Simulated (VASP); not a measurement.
A run of VASP 6.6.1:

File INCAR:

```
SYSTEM = MgCdS2
ALGO     = Normal         ! electronic algorithm
EDIFF    = 1E-6           ! SCF threshold, eV
ENCUT    = 520            ! plane-wave cutoff, eV
GGA      = PE             ! functional
ISIF     = 2              ! what is computed and relaxed
ISMEAR   = 1              ! smearing method
LASPH    = .True.         ! aspherical terms in the spheres
LCHARG   = .False.        ! write CHGCAR
LREAL    = .False.        ! projectors in reciprocal space
LWAVE    = .False.        ! write WAVECAR
NBANDS   = 21             ! bands
NELM     = 100            ! most SCF steps
PREC     = Accurate       ! precision mode
SIGMA    = 0.05           ! smearing width, eV
```

KPOINTS

```
k-points
0
Gamma
  6 6 6
  0 0 0
```

POSCAR

```
MgCdS2
1.0
    2.0409297420      1.1783313359      6.6561560495
   -2.0409297420      1.1783313359      6.6561560495
    0.0000000000     -2.3566626719      6.6561560495
Mg Cd S
1 1 2
Direct
    1.0009461780      0.0009461780      0.0009461780
    0.4990168109      0.4990168109      0.4990168109
    0.3716237048      0.3716237048      0.3716237048
    0.8784133063      0.8784133063      0.8784133063
```

Potentials or basis: VASP PAW PBE potentials, release 64 (Mg, Cd, S).

The run is started by

```console
$ cat potpaw_PBE.64/Mg/POTCAR potpaw_PBE.64/Cd/POTCAR potpaw_PBE.64/S/POTCAR > POTCAR
$ mpirun -np 1 vasp_std > vasp.out
```

Hardware: 1 thread of Intel(R) Xeon(R) Platinum 8488C (Sapphire Rapids), on a shared host.

**Question.** Estimate the wall time of this run.

**Answer.** It took 2.5 min on 1 thread of Intel(R) Xeon(R) Platinum 8488C (Sapphire Rapids), on a shared host, peak memory 0.41 GiB. Counts: scf iterations 14, k points 32.
